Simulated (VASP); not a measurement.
Input for VASP

POSCAR:
```
FeO
1
    4.4784631721     2.4595352103     2.4595352103
    2.4595352103     4.4784631721     2.4595352103
    2.4595352103     2.4595352103     4.4784631721
Fe O
2 2
Direct
  0.0000000000   0.0000000000   0.0000000000
  0.5000000000   0.5000000000   0.5000000000
  0.2500000000   0.2500000000   0.2500000000
  0.7500000000   0.7500000000   0.7500000000
```

KPOINTS:
```
Automatic mesh
0
Gamma
11 11 11
0 0 0
```

### INCAR
```
# general
SYSTEM   =  FeO
PREC     =  Accurate
ENCUT    =  520   # plane-wave cut-off (eV)
LREAL    =  .FALSE.
LASPH    =  .TRUE.   # aspherical one-centre terms

# electronic loop
EDIFF    =  1E-6
NELM     =  100   # most electronic steps
ALGO     =  Normal
LMAXMIX  =  4   # l cut-off of mixed one-centre charges

# smearing
ISMEAR   =  1   # Methfessel-Paxton
SIGMA    =  0.1   # width (eV)

# functional
GGA      =  PE   # PBE
IVDW     =  13   # D4

# spin
ISPIN    =  2   # spin-polarised
MAGMOM   =  4.0 -4.0 2*0.0

# ions
IBRION   =  2   # conjugate gradients
NSW      =  60
ISIF     =  3   # ions, shape and volume
EDIFFG   =  -0.02   # ionic stop

# output
LWAVE    =  .FALSE.
LCHARG   =  .FALSE.
LORBIT   =  10
```

POTCAR, in this order: Fe O (PBE.64 set). Program: vasp_std.

Question: Translate this PBE-D4 calculation to the unnamed code.

Answer: One equivalent input (not run):
Unnamed-code input:
```yaml
crystal:
  lattice:
    - [4.4784632, 2.4595352, 2.4595352]
    - [2.4595352, 4.4784632, 2.4595352]
    - [2.4595352, 2.4595352, 4.4784632]
  atoms:
    - { symbol: Fe, position: [0.0000000, 0.0000000, 0.0000000], spin: 4 }
    - { symbol: Fe, position: [0.5000000, 0.5000000, 0.5000000], spin: -4 }
    - { symbol: O, position: [0.2500000, 0.2500000, 0.2500000] }
    - { symbol: O, position: [0.7500000, 0.7500000, 0.7500000] }
kpoints:
  mp_grid: { grid: [11, 11, 11] }
hamiltonian:
  xc: pbe
  dispersion: d4
  pseudopotentials: { kind: paw }
magnetization: { spin_polarized: true }
scf:
  occupations: { method: methfessel_paxton, width: 0.1 }
  max_iter: 100
relax:
  max_steps: 60
  f_tol: 0.02
  cell: {}
output: { forces: true, stress: true, eigenvalues: true }
```
Limits of the translation: each code has its own PAW files, so the cut-off isn't converted (ENCUT is set for VASP's; basis.ecutwfc is left out, and the unnamed code then takes the one that its files recommend); the unnamed code stops its SCF on the density residual and VASP on the energy change (EDIFF).

The compound is FeO in the rock salt, AFM-II order structure. This run relaxes it. Symmetry was kept, so distortions that lower it aren't found. The start is the result of an earlier pass.
